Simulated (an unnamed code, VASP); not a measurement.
# Cross-check of SbAs between VASP and the unnamed code, part 2 of 2

Wanted: the spread between two codes on one cell, functional and k mesh. The cell is generated by rule, not measured, and may not be a known phase. The cell is taken from a series of runs on this material, whose earlier steps may have relaxed, scaled, displaced or heated it; both programs get it as it stands.

VASP 6.6.1 and the unnamed code.

So far: The structure; VASP: zone-centre phonons, LDA.

The structure was built from a prototype and need not be the compound's stable phase.

## Step 3: unnamed code: zone-centre phonons, LDA

Level of this step: the unnamed code beside VASP: Kohn-Sham DFT, plane waves, LDA (unnamed code).

The unnamed code runs on its default PAW (the set named soft_2) files.

The same cell, functional (in two slightly different forms), mesh and smearing now go to the unnamed code, which takes its cutoff from its data sets.

input.yaml

```yaml
crystal:
  lattice:
    - [4.8143036723, 0.0, 0.0]
    - [-2.4071518361, 4.1693092817, 0.0]
    - [0.0, 0.0, 5.7732547121]
  atoms:
    - { symbol: Sb, position: [0.3333333333, 0.6666666667, 0.25] }
    - { symbol: Sb, position: [0.6666666667, 0.3333333333, 0.75] }
    - { symbol: As, position: [0.6666666667, 0.3333333333, 0.25] }
    - { symbol: As, position: [0.3333333333, 0.6666666667, 0.75] }
kpoints:
  mp_grid: { grid: [12, 12, 6] }
hamiltonian:
  xc: lda
scf:
  occupations: { method: methfessel_paxton, width: 0.2 }
output:
  eigenvalues: true
phonons:
  method: dfpt
  qmesh: [3, 3, 2]
  temperatures: { t_max: 1000, t_step: 50 }
  qpath:
    path:
      - [[0.0, 0.0, 0.0], [0.5, 0.0, 0.0], [0.33333333, 0.33333333, 0.0], [0.0, 0.0, 0.0], [0.0, 0.0, 0.5], [0.5, 0.0, 0.5], [0.33333333, 0.33333333, 0.5], [0.0, 0.0, 0.5]]
      - [[0.5, 0.0, 0.5], [0.5, 0.0, 0.0]]
      - [[0.33333333, 0.33333333, 0.5], [0.33333333, 0.33333333, 0.0]]
    npoints: 10
```

Started as:

```
$ dft run input.yaml --threads 4 --pin off --max-ram 7168MiB --backend cpu --events-out ev --progress --plain --runs-dir out
```

Numbers of over 12 decimals in the logs are rounded to 6 here.

Log:

```text
Warning: phonons: the dynamical matrix that this run interpolates holds no multipole term above the dipole-dipole one, and a site of this crystal is no centre of inversion, so its interpolated transverse optical and acoustic branches and sound speeds can stay off near Gamma, and the density of states and the thermodynamics with them. What a run solves at a wave vector of phonons.qpoints, Gamma apart, where the deck admits one, is free of this, and under fd what a larger phonons.supercell samples
Engine: dft, x86_64-unknown-linux-gnu
Pseudopotentials: kind: paw
Pseudopotential: Sb, paw, valence charge 15, recommended cutoff 420 eV (normal), Sb.paw
Pseudopotential: As, paw, valence charge 15, recommended cutoff 420 eV (normal), As.paw
Functional definition: SPW92
  exchange = slater_x
  correlation = pw_c
Crystal: 4 atoms, lattice volume = 115.883 Å³
Basis set: ecut = 420 eV, 2239 PW (Γ), exchange–correlation on 72×72×80 points (8 copies of the dense FFT grid, shifted against one another)
Bands: 36, of which v1, the nominal top of the filled ones, is band 30 counted from 1 (29 counted from 0)
Symmetry: 24 space group operations
k-points: 76 of 864
Non-local potential: Sb, projectors of the file, l = 0: 2, l = 1: 2, l = 2: 2, l = 3: 2
Non-local potential: As, projectors of the file, l = 0: 2, l = 1: 2, l = 2: 3, l = 3: 1
PAW form: soft (Blöchl's): semilocal exchange-correlation on the pseudo side does not see the compensation charge
PAW frozen core: Sb, regenerated for the run's functional, and the local potential with it (the file was generated under x = pbe(κ = 0.804, μ = 0.219515), c = pbe(β = 0.066725))
PAW frozen core: As, regenerated for the run's functional, and the local potential with it (the file was generated under x = pbe(κ = 0.804, μ = 0.219515), c = pbe(β = 0.066725))
PAW one-centre angular grid: Sb, 590 points (default); XC on 64 Gauss nodes
PAW one-centre angular grid: As, 590 points (default); XC on 64 Gauss nodes
Initial density: superposition of atomic densities (neutral atoms: chi_scale 0, normalization atom), corrected by the library's trained network
Initial wavefunctions: pseudopotential atomic-orbital guess
Functional: x = slater, c = lda
SCF iter   1: F=—  HF=-22218.091935 eV  |F-HF|=—  |Δ(HF+E_count)|=         —  Δρ=5.59e-3  dr2=1.91e-2  ethr=1.77e-3  ⟨swp⟩=6.2  Hψ=10655  notcnv=0
preconditioner: auto → LDOS  [metal: Δε(μ)=0.008 eV  Ē_g=8.419 eV  σ=0.200 eV  W_gap=0.03  n_scr=22 (ndim 8)  ℏωp=15.4 eV  f_vac=0.111  D(μ)=1.99/eV (n_scr^D=8)  β→1.0]
SCF iter   2: F=—  HF=-22218.082346 eV  |F-HF|=—  |Δ(HF+E_count)|=   9.59e-3  S|Δr|=    0.00e0  Δρ=8.61e-4  dr2=7.93e-4  ethr=3.18e-5  ⟨swp⟩=2.7  Hψ=5885  notcnv=0
SCF iter   3: F=—  HF=-22218.081965 eV  |F-HF|=—  |Δ(HF+E_count)|=   3.81e-4  S|Δr|=    0.00e0  Δρ=4.63e-4  dr2=1.49e-4  ethr=1.32e-6  ⟨swp⟩=2.0  Hψ=4994  notcnv=0
SCF iter   4: F=—  HF=-22218.081830 eV  |F-HF|=—  |Δ(HF+E_count)|=   1.35e-4  S|Δr|=    0.00e0  Δρ=1.80e-4  dr2=2.69e-5  ethr=2.48e-7  ⟨swp⟩=2.0  Hψ=4974  notcnv=0
SCF iter   5: F=—  HF=-22218.081813 eV  |F-HF|=—  |Δ(HF+E_count)|=   1.62e-5  S|Δr|=    0.00e0  Δρ=2.81e-5  dr2=1.56e-6  ethr=4.49e-8  ⟨swp⟩=2.0  Hψ=4221  notcnv=0
SCF iter   6: F=—  HF=-22218.081812 eV  |F-HF|=—  |Δ(HF+E_count)|=   1.26e-6  S|Δr|=    0.00e0  Δρ=6.53e-6  dr2=1.10e-7  ethr=2.61e-9  ⟨swp⟩=2.0  Hψ=4983  notcnv=0
SCF iter   7: F=—  HF=-22218.081812 eV  |F-HF|=—  |Δ(HF+E_count)|=   4.40e-8  S|Δr|=    0.00e0  Δρ=7.81e-7  dr2=1.05e-9  ethr=1.84e-10  ⟨swp⟩=2.0  Hψ=4983  notcnv=0
SCF iter   8: F=—  HF=-22218.081812 eV  |F-HF|=—  |Δ(HF+E_count)|=  7.09e-10  S|Δr|=    0.00e0  Δρ=2.36e-7  dr2=6.01e-11  ethr=1.75e-12  ⟨swp⟩=2.0  Hψ=5035  notcnv=0
SCF iter   9: F=-22218.081812 eV  HF=-22218.081812 eV  |F-HF|=0.00e0  |Δ(HF+E_count)|=  7.28e-12  S|Δr|=    0.00e0  Δρ=2.27e-8  dr2=5.26e-13  ethr=1.00e-12  ⟨swp⟩=8.2  Hψ=13150  notcnv=0
SCF 1 converged in 9 iterations: F = -22218.081812 eV  dr2 = 5.26e-13
  greatest PAW one-centre occupation: 0.999 electrons in one spin orbital (limit 2), on the As atom at site 3 (counted from 0), in its partial waves of l = 2
Initial density: read from a saved state, or passed on in memory by an earlier SCF of this step, an earlier step, the calling program or the single point that the run made first
iter 1 solved again at ethr=4.03e-7 eV; its pass at ethr=3.10e-3 eV (dr2=2.42e-4 eV) is discarded
SCF iter   1: F=—  HF=-22218.081811 eV  |F-HF|=—  |Δ(HF+E_count)|=         —  Δρ=1.51e-6  dr2=2.76e-9  ethr=4.03e-7  ⟨swp⟩=2.8  Hψ=16797  notcnv=0
eigensolver tolerance schedule: the retry pair's looser diagonalisation over-reported the residual by 87809.21 of it (diagonalisation noise at an unbounded share of the residual, at the tolerance the schedule requests for it); recorded, not acted on — ethr = c·dr2/N_el stays at c = 1.0e-1
preconditioner: auto → LDOS  [metal: Δε(μ)=0.014 eV  Ē_g=8.410 eV  σ=0.200 eV  W_gap=0.06  n_scr=22 (ndim 8)  ℏωp=15.4 eV  f_vac=0.117  D(μ)=1.96/eV (n_scr^D=8)  β→1.0]
SCF iter   2: F=—  HF=-22218.081812 eV  |F-HF|=—  |Δ(HF+E_count)|=   7.88e-7  S|Δr|=    0.00e0  Δρ=1.60e-6  dr2=3.69e-9  ethr=4.59e-12  ⟨swp⟩=3.9  Hψ=7375  notcnv=0
[...]
SCF iter   7: F=—  HF=-22218.081812 eV  |F-HF|=—  |Δ(HF+E_count)|=  7.28e-12  S|Δr|=    0.00e0  Δρ=1.05e-7  dr2=1.32e-11  ethr=1.00e-12  ⟨swp⟩=1.0  Hψ=2736  notcnv=0
SCF iter   8: F=-22218.081812 eV  HF=-22218.081812 eV  |F-HF|=7.28e-12  |Δ(HF+E_count)|=    0.00e0  S|Δr|=    0.00e0  Δρ=2.70e-8  dr2=8.06e-13  ethr=1.00e-12  ⟨swp⟩=2.8  Hψ=5441  notcnv=0
SCF 2 converged in 8 iterations: F = -22218.081812 eV  dr2 = 8.06e-13
phonons: the bands overlap, so this run is a metal and interpolates without the dipole-dipole term. If the crystal is really an insulator or semiconductor, its LO-TO splitting is missing
NSCF: frozen V_eff on 76 k-points
NSCF: frozen V_eff on 172 k-points
DFPT response loops at q = (0, 0, 0) (fractional): preconditioner auto → Kerker (q_TF=auto, 2.445 Å⁻¹) (partly filled bands, converged f_vac=0.117); β = 1.00, the filter's whole step (`scf.mixing.beta` (0.50) is not read by the response loops under this deck's `scf.mixing.preconditioner`; to damp them name `kerker` or `kerker_dos`, under which they read `scf.mixing.beta`, and type it under 1.00, their step now; both keys bind the ground state too); Broyden in place of MSR1
NSCF: frozen V_eff on 344 k-points
DFPT response loops at q = (0, 0, -0.5) (fractional): mixed as the last ones told, above
NSCF: frozen V_eff on 624 k-points
DFPT response loops at q = (0, 0.333333, 0) (fractional): mixed as the last ones told, above
NSCF: frozen V_eff on 624 k-points
DFPT response loops at q = (0, 0.333333, -0.5) (fractional): mixed as the last ones told, above
NSCF: frozen V_eff on 624 k-points
DFPT response loops at q = (0.333333, 0.333333, 0) (fractional): mixed as the last ones told, above
NSCF: frozen V_eff on 624 k-points
DFPT response loops at q = (0.333333, 0.333333, -0.5) (fractional): mixed as the last ones told, above
SCF converged after 9 iterations
Stability not checked: this state was not tested for a lower state beside it, because cold or Methfessel-Paxton smearing, or corrected tetrahedra, fill the levels in a way that the test cannot read (fill_not_monotonic; see scf.lower_state_search)
Free energy (F): -22218.081812 eV
Harris-Foulkes:  -22218.081812 eV  (|F-HF|=0.00e0)
Internal energy: -22218.085187 eV  (E = F + TS)
E sigma→0 (E₀):  -22218.082656 eV
Entropy (-TS):   0.003375 eV (0.844 meV/atom)
Fermi energy:    8.552493 eV
--- Per-component energies (eV) ---
  E_band       = -915.529795
  E_kinetic    = 623.754090
  E_local      = -7500.412818  (includes V_loc(G=0)·N_el)
  E_nonlocal   = -599.266878
  E_hartree    = 3723.326869
  E_xc         = -434.179225
  E_vxc        = -354.269083  (∫ρ·V_xc dr)
  E_paw        = -12357.753230  (= ΣΔE_a)
  E_vpaw       = -531.988812  (= ΣTr[D̂ρ^β])
  E_aug_tail   = 0.000014  (compensation charges beyond the density's cutoff)
  E_ewald      = -5678.822115
  E_core_change = 5.268107  (= ΣΔE_core)
  E_smearing   = 0.003375  (= −TS)
  E_closure    = 0.000000  (closes the sum)
  Σ components = -22218.081812   (vs F -22218.081812, Δ=0.00e0)
--- Band table (eV; the first three rows and the last of 76) ---
  k-point 0: bands = [... 26 lower, 4.2957, 6.4196, 6.4482, 6.4482, 8.3762, 8.3762, 10.8988, 10.8988, ... 2 higher]
  k-point 1: bands = [... 26 lower, 4.4013, 6.2402, 6.2402, 7.1663, 8.4742, 8.4742, 10.5961, 10.5961, ... 2 higher]
  k-point 2: bands = [... 26 lower, 4.7081, 5.7428, 5.7428, 8.5228, 8.7837, 8.7837, 9.0136, 9.9515, ... 2 higher]
  k-point 75: bands = [... 26 lower, 7.5592, 7.5592, 8.2612, 8.2612, 9.0965, 9.0965, 9.2543, 9.2543, ... 2 higher]
--- Phonons (Γ-DFPT): 4 representative perturbations + reference (Σ response iterations 12) ---
  ASR residual: 4.965e-5 → 0.000e0 eV/Å²; symmetrization residual: 3.205e-5 eV/Å²
  ASR residual per site (eV/Å²): 4.97e-5 4.97e-5 4.94e-5 4.94e-5
  Γ frequencies (cm⁻¹): -126.73 0.00 0.00 0.00 22.67 22.67 71.96 89.16 89.16 140.23 140.23 158.02
--- Phonons (arbitrary-q DFPT): 6 irreducible q on the 3×3×2 mesh ---
  q = [0.0000, 0.0000, 0.0000] (star 1, of the zone-centre solve; hermiticity 1.56e-5, symmetrization 2.43e-10): -126.73 -0.00 0.00 0.00 22.67 22.67 71.96 89.16 89.16 140.23 140.23 158.02
  q = [0.0000, 0.0000, -0.5000] (star 1, 4 solved perturbations in 496 linear systems a pass and spin channel, the states on 172 of 864 k-point pairs; hermiticity 8.80e-6, symmetrization 4.18e-8): 35.41 35.41 35.41 35.41 110.12 110.12 116.40 116.40 116.40 116.40 131.01 131.01
  q = [0.0000, 0.3333, 0.0000] (star 6, 6 solved perturbations on 312 of 864 k-point pairs; hermiticity 9.52e-6, symmetrization 3.03e-10): -52.23 -31.58 -21.20 38.08 67.08 78.65 88.65 105.15 120.89 121.03 134.04 140.38
  q = [0.0000, 0.3333, -0.5000] (star 6, 6 solved perturbations on 312 of 864 k-point pairs; hermiticity 9.19e-6, symmetrization 9.22e-9): 33.81 33.81 86.35 86.35 117.54 117.54 131.07 131.07 134.78 134.78 150.69 150.69
  q = [0.3333, 0.3333, 0.0000] (star 2, 4 solved perturbations in 872 linear systems a pass and spin channel, the states on 312 of 864 k-point pairs; hermiticity 2.19e-5, symmetrization 7.52e-6): -87.98 -19.32 25.24 56.25 56.25 58.97 87.15 87.15 119.69 119.69 140.86 140.86
  q = [0.3333, 0.3333, -0.5000] (star 2, 4 solved perturbations in 872 linear systems a pass and spin channel, the states on 312 of 864 k-point pairs; hermiticity 1.00e-5, symmetrization 3.85e-6): 14.22 14.22 65.87 65.87 106.21 106.21 133.60 133.60 141.66 141.66 155.96 155.96
  sum rule: each row above includes the acoustic sum rule's correction from the zone centre's row sums; it moved no ω² by more than (0.42 cm⁻¹)²
  mesh force constants: q→R imaginary residual 1.57e-16; ASR residual 4.965e-5 → 0.000e0 eV/Å²; symmetrization residual 3.553e-15 eV/Å²
  interpolated dispersion: 93 rows × 12 modes
  density of states and harmonic sums: on the 15×15×12 q-mesh, interpolated from the force constants of a 3×3×2 supercell (no non-analytic term)
  largest difference from the sums on the solved wave vectors: F 1.01e-1 eV, S 1.36e-4 and C_V 3.53e-5 eV/K
  zero-point energy: 0.067328 eV/cell   skipped modes (ω ≤ 0): 197, of them read as no rigid motion or as one in doubt: 194 (1.040e0 modes/cell left out, lowest -126.73 cm⁻¹)   left out of the sums: 8.67e-2 of the cell's modes: C_V's classical limit lies that fraction below 3 k_B per atom; for a crystal, a wire or a layer, F and S can be off by more, and a phonons.interpolated_qmesh denser along its periods is the remedy for the sampling
```

Elapsed: 6 min, on 4 threads of Intel Xeon 6975P-C (Granite Rapids), shared host; peak memory 3.2 GiB.

## Step 4: Comparison

Known differences besides the potentials themselves: VASP's run holds the zone centre alone; the data sets hold 60 valence electrons in the unnamed code (on its default PAW (the set named soft_2) files) and 20 in VASP; the cutoff is 420 eV in the unnamed code and 500 eV in VASP; VASP's log shows a relativistic correction to its local exchange, the unnamed code's none. Total energies have different zeros and are not compared.

Both answers:

```tsv
quantity	unnamed code	VASP	difference
optical mode 1 (imaginary, printed as negative) (cm⁻¹)	-126.7	-122.6	-4.1
optical mode 2 to 3 (cm⁻¹)	22.7	23.1	-0.4
optical mode 4 (cm⁻¹)	72.0	72.5	-0.73 %
optical mode 5 to 6 (cm⁻¹)	89.2	94.8	-5.95 %
optical mode 7 to 8 (cm⁻¹)	140.2	142.3	-1.47 %
optical mode 9 (cm⁻¹)	158.0	164.1	-3.68 %
```

Modes are paired by rising frequency, not by their patterns, so a pair may set unlike modes beside each other; they are those without the splitting of longitudinal modes.

## Step 5: What came out

```json
{"r.m.s. difference of the optical zone-centre modes, each program's sorted by frequency (zone-centre phonons, LDA)": "3.7 cm⁻¹", "difference in optical mode 5 to 6 (zone-centre phonons, LDA)": "-6.0 %"}
```

**Reading.** The r.m.s. difference of the optical zone-centre modes, each program's sorted by frequency is 3.7 cm⁻¹ (zone-centre phonons, LDA). The data sets hold unlike numbers of valence electrons (60 in the unnamed code and 20 in VASP), so part of the differences may come from the potentials. Among the rows given in per cent, the largest difference of the zone-centre phonons, LDA pair is in optical mode 5 to 6, -6.0 %. How closely two codes agree says nothing of how well the functional describes the real material.

[Lines on the potential files, build, host, timing and source positions are cut from VASP's logs without a mark.]

[Logs are printed without paths, hosts, clocks, repeated set-up lines and the standing remarks that a program may print on its own settings, such as how far it seeks lower states.]

[Hosts, paths, dates, database ids (printed as entryN), source tags and the programs' standing remarks are cut or masked in the printed files.]

[VASP runs that did not converge can be left out without a line of their own.]
